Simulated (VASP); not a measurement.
Calculation: PBE GGA with D3 dispersion (Becke-Johnson damping), VASP's PBE PAW potentials (set 64) (plane waves; VASP).

VASP input:

**INCAR**
```
ALGO=Normal
EDIFF=1E-7
ENCUT=520
GGA=PE
ICHARG=11
ISMEAR=0
ISPIN=2
IVDW=12
LASPH=T
LCHARG=F
LMAXMIX=4
LORBIT=11
LREAL=F
LWAVE=F
MAGMOM=0.6
NELM=100
PREC=Accurate
SIGMA=0.05
SYSTEM=Ni
```

**POSCAR**
```
Ni
1
    0.0000000000     1.7377556607     1.7377556607
    1.7377556607     0.0000000000     1.7377556607
    1.7377556607     1.7377556607     0.0000000000
Ni
1
Direct
  0.0000000000   0.0000000000   0.0000000000
```

KPOINTS:
```
k-points along high-symmetry lines
15
Line-mode
Reciprocal
  0.000000   0.000000   0.000000 ! GAMMA
  0.500000   0.000000   0.500000 ! X

  0.500000   0.000000   0.500000 ! X
  0.625000   0.250000   0.625000 ! U

  0.375000   0.375000   0.750000 ! K
  0.000000   0.000000   0.000000 ! GAMMA

  0.000000   0.000000   0.000000 ! GAMMA
  0.500000   0.500000   0.500000 ! L

  0.500000   0.500000   0.500000 ! L
  0.500000   0.250000   0.750000 ! W

  0.500000   0.250000   0.750000 ! W
  0.500000   0.000000   0.500000 ! X
```

POTCAR, in this order: Ni (PBE.64 set). Program: vasp_std. Read from the step before: CHGCAR.

Output

### OSZICAR
```
       N       E                     dE             d eps       ncg     rms          rms(c)
DAV:   1     0.237769761347E+02    0.23777E+02   -0.49697E+03  3296   0.148E+03
DAV:   2    -0.546010387652E+01   -0.29237E+02   -0.28021E+02  3295   0.169E+02
DAV:   3    -0.586464949083E+01   -0.40455E+00   -0.40394E+00  4043   0.262E+01
DAV:   4    -0.586745566307E+01   -0.28062E-02   -0.28057E-02  3937   0.179E+00
DAV:   5    -0.586751380336E+01   -0.58140E-04   -0.58139E-04  3943   0.202E-01
DAV:   6    -0.586751584959E+01   -0.20462E-05   -0.20453E-05  4127   0.304E-02
DAV:   7    -0.586751589676E+01   -0.47174E-07   -0.47705E-07  3694   0.344E-03
   1 F= -.63476966E+01 E0= -.63462863E+01  d E =-.282060E-02  mag=     0.6055
```

### OUTCAR
```



 magnetization (x)

# of ion       s       p       d       tot
------------------------------------------
    1       -0.005  -0.019   0.830   0.806
```
(Selected blocks of OUTCAR.)

OUTCAR:
```
 val. band max:        9.9510364449   @ k =   0.5089   0.0179   0.5089

 cond. band min:       9.9551185802   @ k =   0.5000   0.0000   0.5000



 spin component 1

 k-point     1 :       0.0000    0.0000    0.0000
  band No.  band energies     occupation
      1       0.6336      1.00000
      2       7.3773      1.00000
      3       7.3773      1.00000
      4       7.3773      1.00000
      5       8.6189      1.00000
      6       8.6189      1.00000
      7      33.9255      0.00000
      8      38.0714      0.00000
      9      38.0714      0.00000

 k-point     2 :       0.0357    0.0000    0.0357
  band No.  band energies     occupation
      1       0.7022      1.00000
      2       7.3519      1.00000
      3       7.3969      1.00000
      4       7.3969      1.00000
      5       8.5954      1.00000
      6       8.6280      1.00000
      7      33.7844      0.00000
      8      37.4531      0.00000
      9      37.4642      0.00000

 k-point     3 :       0.0714    0.0000    0.0714
  band No.  band energies     occupation
      1       0.9064      1.00000
      2       7.2770      1.00000
      3       7.4554      1.00000
      4       7.4554      1.00000
      5       8.5267      1.00000
      6       8.6549      1.00000
      7      33.4198      0.00000
      8      36.2245      0.00000
      9      36.2246      0.00000

 k-point     4 :       0.1071    0.0000    0.1071
  band No.  band energies     occupation
      1       1.2417      1.00000
      2       7.1576      1.00000
      3       7.5518      1.00000
      4       7.5518      1.00000
      5       8.4193      1.00000
      6       8.6983      1.00000
      7      32.9444      0.00000
      8      34.8578      0.00000
      9      34.8578      0.00000

 k-point     5 :       0.1429    0.0000    0.1429
  band No.  band energies     occupation
      1       1.6992      1.00000
      2       7.0010      1.00000
...
```

The density is held fixed in this step, so its total energy and stress have no physical meaning. The occupations, the site moment of 0.806 and the printed band edges come from the k-points of the path alone: that moment isn't the crystal's, and the tiny gap between the edges isn't real, since Ni is a metal.

The compound is Ni in the fcc structure. It was relaxed first.
